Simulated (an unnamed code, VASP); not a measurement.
# PtSeS in two plane-wave programs

One calculation is typed for both programs; each brings its own data sets. How far apart do they land? The cell is taken from a series of runs on this material, whose earlier steps may have relaxed, scaled, displaced or heated it; both programs get it as it stands.

Method: plane waves, with VASP 6.6.1 beside it; PBEsol, in the unnamed code.

## (1) Starting point

The cell holds 3 atoms: 1 Pt, 1 S and 1 Se. Cell: a = 3.797 Å, b = 3.797 Å, c = 30.000 Å, α = 90.0°, β = 90.0°, γ = 120.0°. Vacuum lies along c.

## (2) VASP: zone-centre phonons, PBEsol

Second derivatives magnify differences that forces hide, and they need a tight electronic threshold.

Lines of VASP's logs that name or quote its potential files are left out.

The input, INCAR:

```
SYSTEM = PtSeS
PREC = Accurate
ENCUT = 500
EDIFF = 1E-08
NELM = 120
ISMEAR = 0
SIGMA = 0.01
LREAL = .FALSE.
ALGO = Normal
GGA = PS
NBANDS = 17
LASPH = .TRUE.
LORBIT = 11
LWAVE = .FALSE.
LCHARG = .FALSE.
ISIF = 2
IBRION = 8
GGA_COMPAT = .FALSE.
EFERMI = MIDGAP
NELMDL = -8
KPAR = 2
```

The input, POSCAR:

```
PtSeS
1.0
    3.7967807438      0.0000000000      0.0000000000
   -1.8983903719      3.2881085768      0.0000000000
    0.0000000000      0.0000000000     30.0000000000
Pt S Se
1 1 1
Direct
    0.0000000000      0.0000000000      0.3334944682
    0.3333333333      0.6666666667      0.3700912732
    0.6666666667      0.3333333333      0.2930809254
```

The input, KPOINTS:

```
Automatic mesh
0
Gamma
9 9 1
0 0 0
```

PAW data sets: Pt, S and Se (PBE family, release 64).

Command:

```console
$ mpirun -np 2 vasp_std
```

Numbers of over 12 decimals in the logs are rounded to 6 here.

What it wrote:

```text
[banner, memory and clock lines left out]
running    2 mpi-ranks, on    1 nodes
 distrk:  each k-point on    1 cores,    2 groups
 distr:  one band on    1 cores,    1 groups

 POSCAR found type information on POSCAR PtS Se
 POSCAR found :  3 types and       3 ions
|                                                                             |
|               ----> ADVICE to this user running VASP <----                  |
|                                                                             |
|     You enforced a specific xc type in the INCAR file but a different       |
|     [... a line on the potential file left out ...]
|     I HOPE YOU KNOW WHAT YOU ARE DOING!                                     |
|                                                                             |

 LDA part: xc-table for (Slater+PW92), standard interpolation
 POSCAR, INCAR and KPOINTS ok, starting setup
 FFT: planning ... GRIDC
 FFT: planning ... GRID_SOFT
 FFT: planning ... GRID
 WAVECAR not read
 entering main loop
       N       E                     dE             d eps       ncg     rms          rms(c)
DAV:   1     0.175270715308E+03    0.17527E+03   -0.66853E+03   408   0.877E+02
DAV:   2     0.298302786478E+01   -0.17229E+03   -0.16465E+03   735   0.157E+02
DAV:   3    -0.169457080564E+02   -0.19929E+02   -0.19820E+02   515   0.698E+01
DAV:   4    -0.173069439199E+02   -0.36124E+00   -0.36050E+00   543   0.112E+01
DAV:   5    -0.173144725794E+02   -0.75287E-02   -0.75230E-02   606   0.155E+00
DAV:   6    -0.173147072798E+02   -0.23470E-03   -0.23468E-03   574   0.233E-01
DAV:   7    -0.173147152025E+02   -0.79227E-05   -0.79227E-05   639   0.375E-02
DAV:   8    -0.173147155215E+02   -0.31897E-06   -0.31887E-06   574   0.541E-03    0.139E+01
DAV:   9    -0.164307230404E+02    0.88399E+00   -0.69186E+00   545   0.240E+01    0.834E+00
DAV:  10    -0.162068900324E+02    0.22383E+00   -0.19806E+00   505   0.136E+01    0.374E+00
DAV:  11    -0.161413891086E+02    0.65501E-01   -0.16804E-01   563   0.369E+00    0.857E-01
DAV:  12    -0.161359411662E+02    0.54479E-02   -0.32417E-02   623   0.151E+00    0.216E-01
DAV:  13    -0.161361780949E+02   -0.23693E-03   -0.25183E-03   551   0.366E-01    0.128E-01
DAV:  14    -0.161362816999E+02   -0.10360E-03   -0.26504E-04   614   0.112E-01    0.536E-02
[...]
DAV:  24    -0.161364084488E+02   -0.21900E-05   -0.55330E-08   439   0.498E-04    0.364E-04
DAV:  25    -0.161364087745E+02   -0.32573E-06   -0.14406E-09   516   0.209E-04    0.142E-04
DAV:  26    -0.161364093638E+02   -0.58924E-06   -0.78446E-09   427   0.237E-04    0.129E-04
DAV:  27    -0.161364094741E+02   -0.11037E-06   -0.20940E-10   487   0.114E-04    0.341E-05
DAV:  28    -0.161364095918E+02   -0.11768E-06   -0.70949E-10   388   0.789E-05    0.295E-05
DAV:  29    -0.161364096102E+02   -0.18367E-07    0.40079E-10   468   0.383E-05    0.211E-05
DAV:  30    -0.161364096272E+02   -0.17043E-07    0.37906E-10   396   0.271E-05    0.601E-06
DAV:  31    -0.161364096316E+02   -0.43565E-08    0.47216E-10   466   0.116E-05
   1 F= -.16136410E+02 E0= -.16136410E+02  d E =0.000000E+00
 Linear response reoptimize wavefunctions to high precision
DAV:   1    -0.161364096352E+02   -0.36196E-08    0.47276E-10   411   0.933E-06
DAV:   2    -0.161364096352E+02    0.31832E-10    0.49909E-10   488   0.209E-06
 Linear response DOF=           6
 Linear response progress:
  Degree of freedom:   1/  6
       N       E                     dE             d eps       ncg     rms          rms(c)
RMM:   1    -0.253855235865E+00   -0.25386E+00   -0.25554E-01  2545   0.333E+00
RMM:   2    -0.245937900345E+00    0.79173E-02   -0.81577E-03  2150   0.546E-01    0.217E-01
RMM:   3    -0.245647805946E+00    0.29009E-03   -0.48558E-04  2136   0.132E-01    0.132E-01
RMM:   4    -0.246047295699E+00   -0.39949E-03   -0.79731E-04  2200   0.153E-01    0.233E-02
RMM:   5    -0.246017146662E+00    0.30149E-04   -0.57079E-05  2239   0.470E-02    0.985E-03
RMM:   6    -0.246022665062E+00   -0.55184E-05   -0.82706E-06  2371   0.161E-02    0.189E-03
RMM:   7    -0.246011007219E+00    0.11658E-04   -0.16662E-06  2451   0.708E-03    0.116E-03
RMM:   8    -0.246003442041E+00    0.75652E-05   -0.25506E-07  2404   0.249E-03    0.200E-04
RMM:   9    -0.246002520051E+00    0.92199E-06   -0.13525E-07  2543   0.559E-04    0.794E-05
RMM:  10    -0.246002815393E+00   -0.29534E-06   -0.14058E-08  2520   0.156E-04    0.265E-05
RMM:  11    -0.246002956636E+00   -0.14124E-06   -0.12964E-09  2619   0.422E-05    0.200E-05
RMM:  12    -0.246003142933E+00   -0.18630E-06    0.10680E-09  2470   0.402E-05    0.386E-06
RMM:  13    -0.246003182922E+00   -0.39989E-07   -0.85017E-09  2627   0.217E-05    0.378E-06
RMM:  14    -0.246003175574E+00    0.73480E-08    0.66898E-10  2526   0.145E-05    0.239E-06
 first order change of Fermi-energy  -0.33411E-03
 force on displaced ion       1 direction 1 : -12.782  -0.000   0.000
 Linear response progress:
  Degree of freedom:   2/  6
       N       E                     dE             d eps       ncg     rms          rms(c)
RMM:   1    -0.292229326689E+00   -0.29223E+00   -0.26363E-01   763   0.334E+00
RMM:   2    -0.284853422504E+00    0.73759E-02   -0.82444E-03   647   0.571E-01    0.233E-01
RMM:   3    -0.284331942101E+00    0.52148E-03   -0.90656E-04   631   0.175E-01    0.130E-01
[...]
first order change of Fermi-energy   0.51585E+00
 force on displaced ion       1 direction 3 :   0.000   0.000 -16.778
 Linear response progress:
  Degree of freedom:   3/  6
       N       E                     dE             d eps       ncg     rms          rms(c)
RMM:   1    -0.100772516192E+00   -0.10077E+00    0.22531E-02  3389   0.200E+00
RMM:   2    -0.986163902094E-01    0.21561E-02   -0.27326E-03  2298   0.321E-01    0.149E-01
RMM:   3    -0.986286990484E-01   -0.12309E-04   -0.10400E-04  2257   0.656E-02    0.808E-02
RMM:   4    -0.987282567686E-01   -0.99558E-04   -0.37349E-05  2359   0.375E-02    0.104E-02
RMM:   5    -0.987137148790E-01    0.14542E-04   -0.70368E-07  2466   0.769E-03    0.379E-03
RMM:   6    -0.986997050734E-01    0.14010E-04   -0.45579E-07  2486   0.298E-03    0.887E-04
RMM:   7    -0.987047276178E-01   -0.50225E-05   -0.14945E-07  2487   0.970E-04    0.202E-04
RMM:   8    -0.987052842654E-01   -0.55665E-06   -0.13761E-08  2558   0.269E-04    0.787E-05
RMM:   9    -0.987051605620E-01    0.12370E-06    0.37771E-08  2497   0.107E-04    0.362E-05
RMM:  10    -0.987051620810E-01   -0.15191E-08    0.15524E-08  2503   0.740E-05    0.940E-06
 first order change of Fermi-energy   0.19136E-03
 force on displaced ion       2 direction 1 :  -6.971  -0.000   0.001
 Linear response progress:
  Degree of freedom:   4/  6
       N       E                     dE             d eps       ncg     rms          rms(c)
RMM:   1    -0.137715443359E+00   -0.13772E+00   -0.62501E-04   940   0.189E+00
RMM:   2    -0.135135744444E+00    0.25797E-02   -0.26274E-03   673   0.308E-01    0.208E-01
RMM:   3    -0.134919131906E+00    0.21661E-03   -0.25682E-04   676   0.783E-02    0.125E-01
RMM:   4    -0.134835892862E+00    0.83239E-04   -0.90271E-05   726   0.567E-02    0.231E-02
RMM:   5    -0.134866217427E+00   -0.30325E-04   -0.31321E-05   716   0.306E-02    0.103E-02
RMM:   6    -0.134881825356E+00   -0.15608E-04   -0.12843E-06   721   0.608E-03    0.391E-03
RMM:   7    -0.134896002718E+00   -0.14177E-04   -0.60668E-07   734   0.384E-03    0.800E-04
RMM:   8    -0.134893961509E+00    0.20412E-05   -0.32917E-08   735   0.989E-04    0.388E-04
RMM:   9    -0.134893599074E+00    0.36243E-06   -0.12063E-08   715   0.484E-04    0.200E-04
RMM:  10    -0.134895310873E+00   -0.17118E-05    0.16785E-08   720   0.260E-04    0.113E-04
RMM:  11    -0.134897549949E+00   -0.22391E-05    0.87040E-08   729   0.281E-04    0.641E-05
RMM:  12    -0.134898353985E+00   -0.80404E-06    0.43967E-07   760   0.218E-04    0.423E-05
RMM:  13    -0.134898907407E+00   -0.55342E-06   -0.28837E-07   756   0.133E-04    0.209E-05
RMM:  14    -0.134899055381E+00   -0.14797E-06   -0.58248E-08   781   0.107E-04    0.119E-05
RMM:  15    -0.134899070939E+00   -0.15559E-07   -0.29105E-07   781   0.480E-05    0.687E-06
RMM:  16    -0.134899087882E+00   -0.16943E-07   -0.71564E-08   786   0.495E-05    0.280E-06
RMM:  17    -0.134899098081E+00   -0.10199E-07   -0.57493E-09   746   0.291E-05    0.207E-06
RMM:  18    -0.134899108186E+00   -0.10104E-07    0.32251E-09   742   0.246E-05    0.126E-06
RMM:  19    -0.134899115043E+00   -0.68569E-08    0.40770E-09   732   0.217E-05    0.748E-07
 first order change of Fermi-energy  -0.86087E+00
 force on displaced ion       2 direction 3 :   0.000  -0.000  -9.093
 Linear response progress:
  Degree of freedom:   5/  6
       N       E                     dE             d eps       ncg     rms          rms(c)
RMM:   1    -0.763433936621E-01   -0.76343E-01    0.59419E-02  3378   0.149E+00
RMM:   2    -0.754752669306E-01    0.86813E-03   -0.24423E-03  2244   0.254E-01    0.113E-01
RMM:   3    -0.754315660689E-01    0.43701E-04   -0.10012E-04  2278   0.548E-02    0.645E-02
RMM:   4    -0.754390778400E-01   -0.75118E-05   -0.37778E-05  2426   0.354E-02    0.630E-03
RMM:   5    -0.754284813642E-01    0.10596E-04   -0.15302E-06  2510   0.644E-03    0.225E-03
RMM:   6    -0.754225374698E-01    0.59439E-05   -0.25136E-08  2493   0.226E-03    0.382E-04
RMM:   7    -0.754234192454E-01   -0.88178E-06   -0.83811E-09  2541   0.635E-04    0.136E-04
RMM:   8    -0.754237182646E-01   -0.29902E-06   -0.26157E-08  2564   0.222E-04    0.575E-05
RMM:   9    -0.754237000802E-01    0.18184E-07   -0.31223E-08  2520   0.918E-05    0.261E-05
RMM:  10    -0.754237016873E-01   -0.16070E-08   -0.32831E-08  2530   0.559E-05    0.709E-06
 first order change of Fermi-energy   0.20268E-03
 force on displaced ion       3 direction 1 :  -8.384  -0.001  -0.001
 Linear response progress:
  Degree of freedom:   6/  6
       N       E                     dE             d eps       ncg     rms          rms(c)
RMM:   1    -0.113493220255E+00   -0.11349E+00    0.48347E-02   931   0.142E+00
RMM:   2    -0.112641649731E+00    0.85157E-03   -0.22141E-03   646   0.249E-01    0.160E-01
RMM:   3    -0.112431603656E+00    0.21005E-03   -0.18531E-04   709   0.620E-02    0.103E-01
RMM:   4    -0.112298482882E+00    0.13312E-03   -0.10684E-04   727   0.568E-02    0.166E-02
RMM:   5    -0.112327492678E+00   -0.29010E-04   -0.16610E-05   726   0.239E-02    0.101E-02
RMM:   6    -0.112345279852E+00   -0.17787E-04   -0.18950E-06   733   0.683E-03    0.302E-03
RMM:   7    -0.112354275934E+00   -0.89961E-05   -0.22454E-07   745   0.239E-03    0.946E-04
RMM:   8    -0.112353697163E+00    0.57877E-06   -0.73600E-08   742   0.134E-03    0.400E-04
RMM:   9    -0.112356041034E+00   -0.23439E-05   -0.15476E-08   725   0.451E-04    0.257E-04
RMM:  10    -0.112359359198E+00   -0.33182E-05   -0.24490E-08   730   0.474E-04    0.191E-04
RMM:  11    -0.112362077875E+00   -0.27187E-05   -0.34316E-08   749   0.449E-04    0.799E-05
RMM:  12    -0.112363352297E+00   -0.12744E-05   -0.66765E-08   777   0.334E-04    0.444E-05
RMM:  13    -0.112363581704E+00   -0.22941E-06   -0.73180E-07   770   0.184E-04    0.274E-05
RMM:  14    -0.112363704127E+00   -0.12242E-06   -0.19674E-08   793   0.146E-04    0.142E-05
RMM:  15    -0.112363724019E+00   -0.19893E-07    0.12389E-07   787   0.711E-05    0.810E-06
RMM:  16    -0.112363758946E+00   -0.34927E-07    0.11245E-07   789   0.515E-05    0.399E-06
RMM:  17    -0.112363771510E+00   -0.12564E-07   -0.12010E-08   762   0.355E-05    0.186E-06
RMM:  18    -0.112363790875E+00   -0.19365E-07    0.57650E-08   740   0.222E-05    0.131E-06
RMM:  19    -0.112363797487E+00   -0.66121E-08   -0.13671E-08   739   0.218E-05    0.748E-07
 first order change of Fermi-energy   0.34506E+00
 force on displaced ion       3 direction 3 :  -0.000   0.000 -10.041
 Linear response finished
```

From OUTCAR (step 2):

```text
ion  position               nearest neighbor table
   1  0.000  0.000  0.333-   2 2.45   2 2.45   2 2.45   3 2.51   3 2.51   3 2.51
   2  0.333  0.667  0.370-   1 2.45   1 2.45   1 2.45
   3  0.667  0.333  0.293-   1 2.51   1 2.51   1 2.51

  LATTYP: Found a hexagonal cell.
 ALAT       =     3.7967807438
 C/A-ratio  =     7.9014307184

 Subroutine GETGRP returns: Found  6 space group operations
 (whereof  6 operations were pure point group operations)

The static configuration has the point symmetry C_3v.

 Found     12 irreducible k-points:

   k-points           NKPTS =     12   k-points in BZ     NKDIM =     12   number of bands    NBANDS=     17

   dimension x,y,z NGX =    28 NGY =   28 NGZ =  224
   dimension x,y,z NGXF=    56 NGYF=   56 NGZF=  448

   ENCUT  =  500.0 eV  36.75 Ry    6.06 a.u.   6.92  6.92 54.70*2*pi/ulx,y,z

   NELECT =      22.0000    total number of electrons

 k-points in reciprocal lattice and weights: Automatic mesh
   0.00000000  0.00000000  0.00000000       0.012
   0.11111111 -0.00000000  0.00000000       0.074
   0.22222222 -0.00000000  0.00000000       0.074
   0.33333333  0.00000000  0.00000000       0.074
   0.44444444 -0.00000000  0.00000000       0.074
   0.11111111  0.11111111  0.00000000       0.074
   0.22222222  0.11111111  0.00000000       0.148
   0.33333333  0.11111111  0.00000000       0.148
   0.44444444  0.11111111  0.00000000       0.074
   0.22222222  0.22222222  0.00000000       0.074
   0.33333333  0.22222222  0.00000000       0.148
   0.33333333  0.33333333  0.00000000       0.025

 average (electrostatic) potential at core
       1 -78.1586       2 -95.4855       3 -62.2295

  Total       -3.4712471     -3.4712471     -0.0224847      0.0000000      0.0000000      0.0000000
  in kB      -14.8495465    -14.8495465     -0.0961866      0.0000000      0.0000000      0.0000000
  external PRESSURE =      -9.9317599 kB  Pullay stress =       0.0000000 kB

  energy-cutoff  :      500.00
  volume of cell :      374.53
      direct lattice vectors                 reciprocal lattice vectors
     3.796780744  0.000000000  0.000000000     0.263381024  0.152063105  0.000000000
    -1.898390372  3.288108577  0.000000000     0.000000000  0.304126210  0.000000000
     0.000000000  0.000000000 30.000000000     0.000000000  0.000000000  0.033333333

 POSITION                                       TOTAL-FORCE (eV/Angst)
 -----------------------------------------------------------------------------------
      0.00000      0.00000     10.00483         0.000000      0.000000      0.019370
     -0.00000      2.19207     11.10274         0.000000      0.000000     -0.010385
      1.89839      1.09604      8.79243        -0.000000     -0.000000     -0.008985
 -----------------------------------------------------------------------------------
    total drift:                               -0.000000      0.000000     -0.000005

 Eigenvectors and eigenvalues of the dynamical matrix
 ----------------------------------------------------

   1 f  =    8.920792 THz    56.050990 2PiTHz  297.565597 cm-1    36.893415 meV
             X         Y         Z           dx          dy          dz
      0.000000  0.000000 10.004834    -0.000000    0.000000   -0.393744
     -0.000000  2.192072 11.102738    -0.000000   -0.000000    0.918612
      1.898390  1.096036  8.792428     0.000000    0.000000    0.033431

   2 f  =    7.754728 THz    48.724393 2PiTHz  258.669884 cm-1    32.070964 meV
             X         Y         Z           dx          dy          dz
      0.000000  0.000000 10.004834    -0.000003    0.364081    0.000000
     -0.000000  2.192072 11.102738     0.000008   -0.931135   -0.000000
      1.898390  1.096036  8.792428    -0.000000    0.020803    0.000000

   3 f  =    7.754728 THz    48.724393 2PiTHz  258.669884 cm-1    32.070964 meV
             X         Y         Z           dx          dy          dz
      0.000000  0.000000 10.004834    -0.364081   -0.000003    0.000000
     -0.000000  2.192072 11.102738     0.931135    0.000008   -0.000000
      1.898390  1.096036  8.792428    -0.020803   -0.000000   -0.000000

   4 f  =    6.466830 THz    40.632294 2PiTHz  215.710243 cm-1    26.744649 meV
             X         Y         Z           dx          dy          dz
      0.000000  0.000000 10.004834    -0.000000   -0.000000    0.455626
     -0.000000  2.192072 11.102738    -0.000000   -0.000000    0.226623
      1.898390  1.096036  8.792428     0.000000    0.000000   -0.860841

   5 f  =    5.912534 THz    37.149549 2PiTHz  197.220915 cm-1    24.452266 meV
             X         Y         Z           dx          dy          dz
      0.000000  0.000000 10.004834    -0.000008    0.479649   -0.000000
     -0.000000  2.192072 11.102738    -0.000003    0.168306   -0.000000
      1.898390  1.096036  8.792428     0.000014   -0.861168   -0.000000

   6 f  =    5.912534 THz    37.149549 2PiTHz  197.220915 cm-1    24.452266 meV
             X         Y         Z           dx          dy          dz
      0.000000  0.000000 10.004834     0.479649    0.000008   -0.000000
     -0.000000  2.192072 11.102738     0.168306    0.000003    0.000000
      1.898390  1.096036  8.792428    -0.861168   -0.000014   -0.000000

   7 f/i=    0.000906 THz     0.005692 2PiTHz    0.030221 cm-1     0.003747 meV
             X         Y         Z           dx          dy          dz
      0.000000  0.000000 10.004834     0.000000    0.000000    0.798355
     -0.000000  2.192072 11.102738     0.000000    0.000000    0.323719
      1.898390  1.096036  8.792428     0.000000    0.000000    0.507775

   8 f/i=    0.001206 THz     0.007576 2PiTHz    0.040220 cm-1     0.004987 meV
             X         Y         Z           dx          dy          dz
      0.000000  0.000000 10.004834    -0.783159    0.155063    0.000000
     -0.000000  2.192072 11.102738    -0.317352    0.062835    0.000000
      1.898390  1.096036  8.792428    -0.498223    0.098646    0.000000

   9 f/i=    0.001206 THz     0.007576 2PiTHz    0.040220 cm-1     0.004987 meV
             X         Y         Z           dx          dy          dz
      0.000000  0.000000 10.004834    -0.155063   -0.783159    0.000000
     -0.000000  2.192072 11.102738    -0.062835   -0.317352    0.000000
      1.898390  1.096036  8.792428    -0.098646   -0.498223    0.000000

 ELASTIC MODULI CONTR FROM IONIC RELAXATION (kBar)
 Direction    XX          YY          ZZ          XY          YZ          ZX
 --------------------------------------------------------------------------------
 XX        -125.2935    -87.9397   -114.7554     -0.0000     43.8285      0.0000
 YY         -87.9397   -125.2935   -114.7554     -0.0000    -43.8285      0.0000
 ZZ        -114.7554   -114.7554   -123.5801     -0.0000      0.0000      0.0000
 XY          -0.0000     -0.0000     -0.0000    -18.6769      0.0000     40.4862
 YZ          43.8285    -43.8285      0.0000      0.0000   -109.6597     -0.0000
 ZX           0.0000      0.0000      0.0000     40.4862     -0.0000    -92.7887
 --------------------------------------------------------------------------------
```

(Part 1 of 2 ends here.)

[Lines on the potential files, build, host, timing and source positions are cut from VASP's logs without a mark.]

[Logs are printed without paths, hosts, clocks, repeated set-up lines and the standing remarks that a program may print on its own settings, such as how far it seeks lower states.]

[Hosts, paths, dates, database ids (printed as entryN), source tags and the programs' standing remarks are cut or masked in the printed files.]

[VASP runs that did not converge can be left out without a line of their own.]
